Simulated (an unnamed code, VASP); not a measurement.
# SiSe2 (1T-SiSe2, 1 layer) in two plane-wave programs

Aim: how closely do two programs agree when they are given the same cell, functional and k mesh? Of the first pair: The structure shown is the start of the unnamed-code relaxation below; VASP solves that cell, so the two are compared at the walk's first step.

Main program and level: unnamed code; plane waves, with VASP 6.6.1 beside it; PBE.

**1. The structure**

The cell holds 3 atoms: 2 Se and 1 Si. Cell: a = 3.510 Å, b = 3.510 Å, c = 16.808 Å, α = 90.0°, β = 90.0°, γ = 120.0°. Vacuum lies along c.

**2. The unnamed code: relaxation, PBE**

The unnamed code runs on its default PAW (the set named soft_2) files.

The two programs are compared at the cell with which this relaxation starts, whose forces are those of its first step.

File input.yaml:

```yaml
crystal:
  lattice:
    - [3.51, 0.0, 0.0]
    - [-1.755, 3.0397491673, 0.0]
    - [0.0, 0.0, 16.8080497781]
  atoms:
    - { symbol: Se, position: [0.6666666667, 0.3333333333, 0.4462147661] }
    - { symbol: Si, position: [0.0, 0.0, 0.5] }
    - { symbol: Se, position: [0.3333333333, 0.6666666667, 0.5537852339] }
kpoints:
  mp_grid: { grid: [12, 12, 1] }
hamiltonian:
  xc: pbe
scf:
  occupations: { method: fermi_dirac, width: 0.05 }
  convergence: { dr2_threshold: 1.0e-08 }
efield:
  axis: 3
  dipole_correction: true
  ramp_position: 0.97
  ramp_width: 0.04
relax:
  f_tol: 0.01
  cell: { fix: [c, alpha, beta] }
output:
  write_potential: true
  write_density: true
  volumetric_format: npy
```

The run is started by

```sh
$ dft run input.yaml --threads 2 --pin off --max-ram 4096MiB --backend cpu --events-out ev --progress --plain --runs-dir out
```

Numbers of over 12 decimals in the logs are rounded to 6 here.

The log of the run:

```text
Warning: relax.cell: scf.convergence.dr2_threshold = 1e-8 eV is looser than the 3e-10 eV advised for a relaxation that steers and ends on the stress (1e-10 eV for each atom of the cell: 3). What an SCF threshold leaves in a stress goes as its square root, and in the free energy as the threshold itself, and one threshold admits the most on a small cell: [figures from the program's tests cut] Set scf.convergence.dr2_threshold to 3e-10 eV or tighter. The threshold is an SCF's pass mark: one that does not reach it within its budget of iterations ends unconverged, or closes short of it on a stop that the run arms, and scf.convergence.dr2_threshold's page says what that costs each kind of run
Engine: dft, aarch64-unknown-linux-gnu
Pseudopotentials: kind: paw
Pseudopotential: Se, paw, valence charge 16, recommended cutoff 420 eV (normal), Se.paw
Pseudopotential: Si, paw, valence charge 4, recommended cutoff 420 eV (normal), Si.paw
Functional definition: PBE
  parameter kappa = 0.804
  parameter beta = 0.066725
  exchange = pbe_x(kappa = kappa, mu = beta*pi^2/3)
  correlation = pbe_c(beta = beta)
Crystal: 3 atoms, lattice volume = 179.334 Å³
Basis set: ecut = 420 eV, 3471 PW (Γ), exchange–correlation on 48×48×240 points (8 copies of the dense FFT grid, shifted against one another)
Bands: 22, of which v1, the nominal top of the filled ones, is band 18 counted from 1 (17 counted from 0)
Symmetry: 6 space group operations
k-points: 19 of 144 (time reversal used)
Non-local potential: Se, projectors of the file, l = 0: 2, l = 1: 2, l = 2: 3, l = 3: 1
Non-local potential: Si, projectors of the file, l = 0: 2, l = 1: 2, l = 2: 2
PAW form: soft (Blöchl's): semilocal exchange-correlation on the pseudo side does not see the compensation charge
PAW one-centre angular grid: Se, 590 points (default); XC on 64 Gauss nodes
PAW one-centre angular grid: Si, 110 points (default); XC on 64 Gauss nodes
Initial density: superposition of atomic densities (neutral atoms: chi_scale 0, normalization atom), corrected by the library's trained network
Initial wavefunctions: pseudopotential atomic-orbital guess
Functional: x = pbe(κ = 0.804, μ = 0.219515), c = pbe(β = 0.066725)
SCF iter   1: F=—  HF=-11571.200720 eV  |F-HF|=—  |Δ(HF+E_count)|=         —  Δρ=2.86e-3  dr2=1.38e-2  ethr=1.77e-3  p=-0.000 e·Å  D=-2.82e-4 V/Å  ΔV_dip=0.00 eV  dr2_dipole=1.48e-7  V_vac-E_F(+/−)=4.49/4.48 eV  ⟨swp⟩=8.4  Hψ=2485  notcnv=0
efield: sawtooth ramp at fractional position 0.9700 (set: `efield.ramp_position`, or a place that a band, a saddle search or an elastic batch's reference lends), width 0.0400; the density the first Hamiltonian is built on has a dipole p = -0.000 e·Å; the dipole correction subtracts the counter field D = -2.82e-4 V/Å, which shifts the + side's vacuum level by +0.00 eV against the − side's; the planar-averaged density in the ramp window peaks in size at 2.2e-5 e/Å³
preconditioner: auto → none  [insulator: Δε(μ)=1.001 eV  Ē_g=11.479 eV  σ=0.050 eV  W_gap=1.00  n_scr=16 (ndim 8)  ℏωp=11.1 eV  f_vac=0.677  D(μ)=0.00/eV (n_scr^D=0)  ε∞_Penn≈1.9]
SCF iter   2: F=—  HF=-11571.198007 eV  |F-HF|=—  |Δ(HF+E_count)|=   2.71e-3  Δρ=1.21e-3  dr2=1.84e-3  ethr=3.82e-5  p=-0.000 e·Å  D=-9.33e-6 V/Å  ΔV_dip=0.00 eV  dr2_dipole=1.42e-7  V_vac-E_F(+/−)=4.46/4.46 eV  ⟨swp⟩=3.1  Hψ=858  notcnv=0
SCF iter   3: F=—  HF=-11571.199544 eV  |F-HF|=—  |Δ(HF+E_count)|=   1.54e-3  Δρ=4.44e-4  dr2=4.57e-4  ethr=5.11e-6  p=-0.000 e·Å  D=-3.80e-4 V/Å  ΔV_dip=0.01 eV  dr2_dipole=2.56e-6  V_vac-E_F(+/−)=4.54/4.53 eV  ⟨swp⟩=3.6  Hψ=819  notcnv=0
SCF iter   4: F=—  HF=-11571.199673 eV  |F-HF|=—  |Δ(HF+E_count)|=   1.30e-4  Δρ=1.34e-4  dr2=8.70e-5  ethr=1.27e-6  p=0.001 e·Å  D=8.08e-4 V/Å  ΔV_dip=-0.01 eV  dr2_dipole=1.43e-5  V_vac-E_F(+/−)=4.51/4.53 eV  ⟨swp⟩=2.3  Hψ=593  notcnv=0
SCF iter   5: F=—  HF=-11571.199732 eV  |F-HF|=—  |Δ(HF+E_count)|=   5.87e-5  Δρ=9.14e-5  dr2=1.02e-4  ethr=2.42e-7  p=-0.001 e·Å  D=-1.17e-3 V/Å  ΔV_dip=0.02 eV  dr2_dipole=2.83e-5  V_vac-E_F(+/−)=4.53/4.52 eV  ⟨swp⟩=3.4  Hψ=635  notcnv=0
SCF iter   6: F=—  HF=-11571.199717 eV  |F-HF|=—  |Δ(HF+E_count)|=   1.45e-5  Δρ=3.31e-5  dr2=5.32e-6  ethr=2.42e-7  p=0.000 e·Å  D=2.07e-4 V/Å  ΔV_dip=-0.00 eV  dr2_dipole=9.96e-7  V_vac-E_F(+/−)=4.53/4.53 eV  ⟨swp⟩=2.0  Hψ=486  notcnv=0
SCF iter   7: F=—  HF=-11571.199727 eV  |F-HF|=—  |Δ(HF+E_count)|=   9.85e-6  Δρ=9.10e-6  dr2=2.47e-7  ethr=1.48e-8  p=0.000 e·Å  D=1.99e-5 V/Å  ΔV_dip=-0.00 eV  dr2_dipole=1.98e-8  V_vac-E_F(+/−)=4.53/4.53 eV  ⟨swp⟩=2.2  Hψ=532  notcnv=0
[...]
SCF iter   5: F=—  HF=-11574.964171 eV  |F-HF|=—  |Δ(HF+E_count)|=   5.09e-8  Δρ=4.28e-6  dr2=2.92e-7  ethr=2.78e-11  p=-0.000 e·Å  D=-5.77e-5 V/Å  ΔV_dip=0.00 eV  dr2_dipole=1.08e-7  V_vac-E_F(+/−)=5.40/5.40 eV  ⟨swp⟩=10.3  Hψ=2714  notcnv=0
SCF iter   6: F=-11574.964171 eV  HF=-11574.964171 eV  |F-HF|=2.55e-10  |Δ(HF+E_count)|=   4.26e-8  Δρ=7.53e-7  dr2=5.66e-10  ethr=2.78e-11  p=-0.000 e·Å  D=-4.72e-6 V/Å  ΔV_dip=0.00 eV  dr2_dipole=1.16e-12  V_vac-E_F(+/−)=5.40/5.40 eV  ⟨swp⟩=8.0  Hψ=2621  notcnv=0
SCF 7 converged in 6 iterations: F = -11574.964171 eV  dr2 = 5.66e-10
relax step   7: F+E_penalty+E_count = -11574.96417055 eV  Δ(F+E_penalty+E_count) = -8.505e-5 eV  max|allowed force component| = 8.911e-4 eV/Å  Δτ_max = 0.0007 Å  P = +0.000 GPa  Ω = 179.124 Å³  energy of the carried Pulay correction = +9.135e-6 eV  fix = [c, alpha, beta]  reactions: c +0.005 GPa  (6 SCF iters, accepted)
Initial wavefunctions: pseudopotential atomic-orbital guess (no wavefunctions were taken with the density)
iter 1 solved again at ethr=4.80e-7 eV; its pass at ethr=3.10e-3 eV (dr2=1.73e-4 eV) is discarded
SCF iter   1: F=—  HF=-11574.964148 eV  |F-HF|=—  |Δ(HF+E_count)|=         —  Δρ=9.10e-7  dr2=9.54e-10  ethr=4.80e-7  p=-0.000 e·Å  D=-4.72e-6 V/Å  ΔV_dip=0.00 eV  dr2_dipole=1.81e-12  V_vac-E_F(+/−)=5.40/5.40 eV  ⟨swp⟩=4.4  Hψ=3478  notcnv=0
efield: sawtooth ramp at fractional position 0.9700 (set: `efield.ramp_position`, or a place that a band, a saddle search or an elastic batch's reference lends), width 0.0400; the density the first Hamiltonian is built on has a dipole p = -0.000 e·Å; the dipole correction subtracts the counter field D = -4.72e-6 V/Å, which shifts the + side's vacuum level by +0.00 eV against the − side's; the planar-averaged density in the ramp window peaks in size at 7.9e-6 e/Å³
eigensolver tolerance schedule: the retry pair's looser diagonalisation over-reported the residual by 181097.36 of it (diagonalisation noise at an unbounded share of the residual, at the tolerance the schedule requests for it); recorded, not acted on — ethr = c·dr2/N_el stays at c = 1.0e-1
preconditioner: auto → none  [insulator: Δε(μ)=0.492 eV  Ē_g=9.990 eV  σ=0.050 eV  W_gap=0.98  n_scr=16 (ndim 8)  ℏωp=11.1 eV  f_vac=0.624  D(μ)=0.02/eV (n_scr^D=0)  ε∞_Penn≈2.2]
SCF iter   2: F=—  HF=-11574.964163 eV  |F-HF|=—  |Δ(HF+E_count)|=   1.52e-5  Δρ=6.41e-7  dr2=1.44e-9  ethr=2.65e-12  p=-0.000 e·Å  D=-5.68e-6 V/Å  ΔV_dip=0.00 eV  dr2_dipole=1.95e-11  V_vac-E_F(+/−)=5.40/5.40 eV  ⟨swp⟩=14.2  Hψ=3542  notcnv=0
SCF iter   3: F=-11574.964163 eV  HF=-11574.964163 eV  |F-HF|=2.38e-10  |Δ(HF+E_count)|=  9.64e-11  Δρ=3.89e-7  dr2=3.98e-10  ethr=2.65e-12  p=-0.000 e·Å  D=-3.57e-6 V/Å  ΔV_dip=0.00 eV  dr2_dipole=7.12e-11  V_vac-E_F(+/−)=5.40/5.40 eV  ⟨swp⟩=6.1  Hψ=2294  notcnv=0
SCF 8 converged in 3 iterations: F = -11574.964163 eV  dr2 = 3.98e-10
relax step   8: F+E_penalty+E_count = -11574.96416332 eV  Δ(F+E_penalty+E_count) = +7.231e-6 eV  max|allowed force component| = 8.964e-4 eV/Å  Δτ_max = 0.0000 Å  P = -0.002 GPa  Ω = 179.124 Å³  fix = [c, alpha, beta]  reactions: c +0.002 GPa  stress off target by 4.71e-3 GPa on what of the cell is left free  SCF on the basis re-selected at this cell (its energy is not comparable with the rows above)  (3 SCF iters)
basis re-selected at this cell: Δ(F+E_penalty+E_count) = +7.231e-6 eV, ΔP = -0.002 GPa vs the last step (what re-selecting the basis moved, of the pressure what is left beyond the Pulay correction that the steps carried, after the strain that the cell walked since its last selection, with what the two solves' SCF thresholds leave and, on support functions, any second-order correction that the steps lacked; it is no m [...]
WARN: The output density's exchange-correlation potential varies sharply where the density is thin. Do not read a vacuum level from v_tot or v_xc, or from such a field of the output density. On a cell that repeats whose density bears no net charge and no dipole along the vacuum's axis use v_es (v_loc + v_h of the components); under efield.dipole_correction with no amplitude use v_es + v_field, which holds any externa [...]
SCF converged after 3 iterations
Free energy (F): -11574.964163 eV
Harris-Foulkes:  -11574.964163 eV  (|F-HF|=2.38e-10)
Internal energy: -11574.963838 eV  (E = F + TS)
E sigma→0 (E₀):  -11574.964000 eV
Entropy (-TS):   -0.000326 eV (-0.109 meV/atom)
Fermi energy:    -0.481570 eV
Dipole field:    D = -0.000016 V/Å  (p = -0.000015 e·Å, saw-weighted, corrected)
Work function:   Φ+ = 5.3961 eV   Φ− = 5.3958 eV
Levels:          The Fermi level and band energies are counted from a zero that moves with the ramp; work functions are not
--- Per-component energies (eV) ---
  E_band       = -1057.079995
  E_kinetic    = 279.835200
  E_local      = -20133.002561  (includes V_loc(G=0)·N_el)
  E_nonlocal   = -1167.896003
  E_hartree    = 9886.230138
  E_xc         = -264.388196
  E_vxc        = -244.255398  (∫ρ·V_xc dr)
  E_paw        = -4334.911057  (= ΣΔE_a)
  E_vpaw       = 435.779081  (= ΣTr[D̂ρ^β])
  E_aug_tail   = -0.001192  (compensation charges beyond the density's cutoff)
  E_efield     = 0.000000  (sawtooth field / dipole correction)
  E_vefield    = 0.000094  (∫n·V_field dr)
  E_ewald      = 4159.169833
  E_smearing   = -0.000326  (= −TS)
  E_closure    = -0.000000  (closes the sum)
  Σ components = -11574.964163   (vs F -11574.964163, Δ=0.00e0)
--- Forces (eV/Å), atoms counted from 1 ---
  atom   1  Se     0.00000000     0.00000000    -0.00087500
  atom   2  Si     0.00000000    -0.00000000    -0.00001940
  atom   3  Se    -0.00000000    -0.00000000     0.00089741
  max |Σ_I F_I| component: 3.01e-6 eV/Å
--- Stress (GPa, compression-positive) ---
       -0.004713       0.000000      -0.000000
       -0.000000      -0.004713       0.000000
       -0.000000       0.000000       0.002288
  P = ⅓ Tr σ = -0.0024 GPa (-0.024 kbar)
--- Band table (eV; the first three rows and the last of 19) ---
  k-point 0: bands = [... 14 lower, -1.2568, -1.2568, -1.0645, -1.0645, 1.4887, 2.7484, 3.5861, 3.5861]
  k-point 1: bands = [... 14 lower, -2.1079, -1.7336, -1.4049, -0.7985, 2.0231, 3.1214, 3.5985, 3.7559]
  k-point 2: bands = [... 14 lower, -2.3833, -2.3395, -2.0085, -0.7531, 1.9579, 3.3661, 4.2156, 4.5552]
  k-point 18: bands = [... 14 lower, -5.4613, -5.0348, -1.9582, -1.9582, 1.2925, 4.7640, 4.7640, 5.8026]
--- Relaxed structure (7 steps of the walk, 7 accepted, 1 SCFs on fresh bases) ---
  F+E_penalty+E_count = -11574.96416332 eV   max|allowed force component| = 8.964e-4 eV/Å   (the final SCF, on the basis selected at the relaxed cell)
  cell:  # Å, volume = 179.1241 Å³
    - [3.507947, -1.5194384056015704e-19, 0]
    - [-1.753974, 3.037971, 0]
    - [0, 0, 16.8080497781]
  atoms:
    - { symbol: Se, position: [0.666667, 0.333333, 0.414521] }
    - { symbol: Si, position: [0, 0, 0.500000] }
    - { symbol: Se, position: [0.333333, 0.666667, 0.585479] }
```

Run time: 21 s. Hardware: 2 threads of Arm Neoverse V2, shared host; peak memory 0.4 GiB.

**3. VASP: single point, PBE, start cell, pair 1**

The same cell, functional, mesh and smearing now go to VASP, with its own data sets.

Lines of VASP's logs that name or quote its potential files are left out.

File INCAR:

```
SYSTEM = SiSe2
PREC = Accurate
ENCUT = 400
EDIFF = 1E-06
NELM = 120
ISMEAR = -1
SIGMA = 0.05
LREAL = .FALSE.
ALGO = Normal
GGA = PE
NBANDS = 14
LORBIT = 11
LWAVE = .FALSE.
LCHARG = .FALSE.
ISIF = 2
LDIPOL = .TRUE.
IDIPOL = 3
DIPOL = 0.5 0.5 0.5
LVHAR = .TRUE.
LASPH = .TRUE.
GGA_COMPAT = .FALSE.
EFERMI = MIDGAP
NELMDL = -8
```

File POSCAR:

```
SiSe2
1.0
    3.5100000000      0.0000000000      0.0000000000
   -1.7550000000      3.0397490000      0.0000000000
    0.0000000000      0.0000000000     16.8080500000
Se Si
2 1
Direct
    0.6666667215      0.3333334430      0.4462147602
    0.3333332785      0.6666665570      0.5537852398
    0.0000000000      0.0000000000      0.5000000000
```

File KPOINTS:

```
Automatic mesh
0
Gamma
12 12 1
0 0 0
```

The projector-augmented-wave data sets are Se and Si (PBE family, release 64).

The run is started by

```sh
$ mpirun -np 1 vasp_std
```

The log of the run:

```text
[banner, memory and clock lines left out]
running    1 mpi-ranks, on    1 nodes
 distrk:  each k-point on    1 cores,    1 groups
 distr:  one band on    1 cores,    1 groups

 POSCAR found type information on POSCAR SeSi
 POSCAR found :  2 types and       3 ions
 LDA part: xc-table for (Slater+PW92), standard interpolation
 POSCAR, INCAR and KPOINTS ok, starting setup
 FFT: planning ... GRIDC
 FFT: planning ... GRID_SOFT
 FFT: planning ... GRID
 WAVECAR not read
 entering main loop
       N       E                     dE             d eps       ncg     rms          rms(c)
DAV:   1     0.114436016180E+03    0.11444E+03   -0.48228E+03   532   0.693E+02
DAV:   2     0.781914751521E+00   -0.11365E+03   -0.10321E+03   874   0.153E+02
DAV:   3    -0.974143491522E+01   -0.10523E+02   -0.10303E+02   688   0.561E+01
DAV:   4    -0.997323506869E+01   -0.23180E+00   -0.23110E+00   722   0.966E+00
DAV:   5    -0.997907361936E+01   -0.58386E-02   -0.58377E-02   704   0.148E+00
DAV:   6    -0.997928229084E+01   -0.20867E-03   -0.20867E-03   772   0.270E-01
DAV:   7    -0.997928587093E+01   -0.35801E-05   -0.35802E-05   762   0.322E-02
DAV:   8    -0.997928605384E+01   -0.18291E-06   -0.18288E-06   658   0.652E-03    0.103E+01
DAV:   9    -0.970757341404E+01    0.27171E+00   -0.23883E-01   688   0.304E+00    0.604E+00
DAV:  10    -0.962663671441E+01    0.80937E-01   -0.32788E-01   712   0.338E+00    0.651E-01
DAV:  11    -0.962281699477E+01    0.38197E-02   -0.30839E-02   652   0.121E+00    0.292E-01
DAV:  12    -0.962269453062E+01    0.12246E-03   -0.19083E-03   734   0.269E-01    0.149E-01
DAV:  13    -0.962247605769E+01    0.21847E-03   -0.45307E-04   664   0.140E-01    0.462E-02
DAV:  14    -0.962244354409E+01    0.32514E-04   -0.10928E-04   738   0.624E-02    0.444E-02
DAV:  15    -0.962250245331E+01   -0.58909E-04   -0.89026E-05   646   0.441E-02    0.349E-02
DAV:  16    -0.962252154354E+01   -0.19090E-04   -0.34780E-05   694   0.247E-02    0.261E-02
DAV:  17    -0.962255457031E+01   -0.33027E-04   -0.65628E-06   642   0.131E-02    0.109E-02
DAV:  18    -0.962257963643E+01   -0.25066E-04   -0.44722E-06   646   0.824E-03    0.309E-03
DAV:  19    -0.962260540286E+01   -0.25766E-04   -0.49441E-06   730   0.613E-03    0.631E-03
DAV:  20    -0.962264219870E+01   -0.36796E-04   -0.17669E-06   544   0.356E-03    0.249E-03
DAV:  21    -0.962265901327E+01   -0.16815E-04   -0.85471E-07   556   0.242E-03    0.705E-04
DAV:  22    -0.962266481496E+01   -0.58017E-05   -0.46608E-07   522   0.158E-03    0.304E-04
DAV:  23    -0.962266549818E+01   -0.68322E-06   -0.56844E-08   506   0.672E-04
   1 F= -.96226655E+01 E0= -.96226638E+01  d E =-.330992E-05
```

[end of part 1 of 2]

[Lines on the potential files, build, host, timing and source positions are cut from VASP's logs without a mark.]

[Logs are printed without paths, hosts, clocks, repeated set-up lines and the standing remarks that a program may print on its own settings, such as how far it seeks lower states.]

[Hosts, paths, dates, database ids (printed as entryN), source tags and the programs' standing remarks are cut or masked in the printed files.]

[VASP runs that did not converge can be left out without a line of their own.]
